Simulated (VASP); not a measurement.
A VASP calculation is set up with these files.

POSCAR:
```
Ba
1
   -2.5100000000     2.5100000000     2.5100000000
    2.5100000000    -2.5100000000     2.5100000000
    2.5100000000     2.5100000000    -2.5100000000
Ba
1
Direct
  0.0000000000   0.0000000000   0.0000000000
```

### INCAR
```
SYSTEM = Ba
PREC = Accurate
ENCUT = 400
EDIFF = 1E-6
NELM = 100
ALGO = Normal
LREAL = .FALSE.
LASPH = .TRUE.
ISMEAR = 1
SIGMA = 0.1
GGA = PE
LMAXMIX = 4
LWAVE = .FALSE.
LCHARG = .FALSE.
ISIF = 2
NBANDS = 4
```

**KPOINTS**
```
Automatic mesh
0
Gamma
8 8 8
0 0 0
```

POTCAR, in this order: Ba_sv (PBE.64 set). Program: vasp_std.

Output

File standard output:
```
 POSCAR found type information on POSCAR Ba
 POSCAR found :  1 types and       1 ions
 Reading from existing POTCAR
 Reading from existing POTCAR
 LDA part: xc-table for (Slater+PW92), standard interpolation

 -----------------------------------------------------------------------------
|                                                                             |
|     EEEEEEE  RRRRRR   RRRRRR   OOOOOOO  RRRRRR      ###     ###     ###     |
|     E        R     R  R     R  O     O  R     R     ###     ###     ###     |
|     E        R     R  R     R  O     O  R     R     ###     ###     ###     |
|     EEEEE    RRRRRR   RRRRRR   O     O  RRRRRR       #       #       #      |
|     E        R   R    R   R    O     O  R   R                               |
|     E        R    R   R    R   O     O  R    R      ###     ###     ###     |
|     EEEEEEE  R     R  R     R  OOOOOOO  R     R     ###     ###     ###     |
|                                                                             |
|     The number of bands is not sufficient to hold all electrons. I am       |
|     sorry, but this calculation does not make sense. If you want to         |
|     calculate only selected states, you need to set either EFERMI or        |
|     EREF. EREF specifies around which energy states are supposed to be      |
|     calculated.                                                             |
|     I found NBANDS = 4, NELECT = 10.                                        |
|                                                                             |
|       ---->  I REFUSE TO CONTINUE WITH THIS SICK JOB ... BYE!!! <----       |
|                                                                             |
 -----------------------------------------------------------------------------
```

Read input and log: which fault does this run have?
A) a hybrid functional was run with ALGO = VeryFast
B) ALGO = VeryFast starts from random orbitals with almost no delay (NELMDL = -1)
C) SIGMA is far too large
D) NBANDS is too small to hold all electrons

D, NBANDS is too small to hold all electrons. VASP stops with an error: The number of bands is not sufficient to hold all electrons. I am sorry, but this calculation does not make sense. If you want to calculate only selected states, you need to set either EFERMI or EREF. EREF specifies around which energy states are supposed to be calculated. I found NBANDS = 4, NELECT = 10. ----> I REFUSE TO CONTINUE WITH THIS SICK JOB ... BYE!!! <----

To mend it, remove NBANDS.

The mended run (PBE GGA, plane waves, VASP's PBE PAW potentials (set 64)) converges, and its OSZICAR ends with
```
   1 F= -.19122045E+01 E0= -.19121126E+01  d E =-.275761E-03
```

The compound is Ba in the bcc structure. The cell was not relaxed at this level.
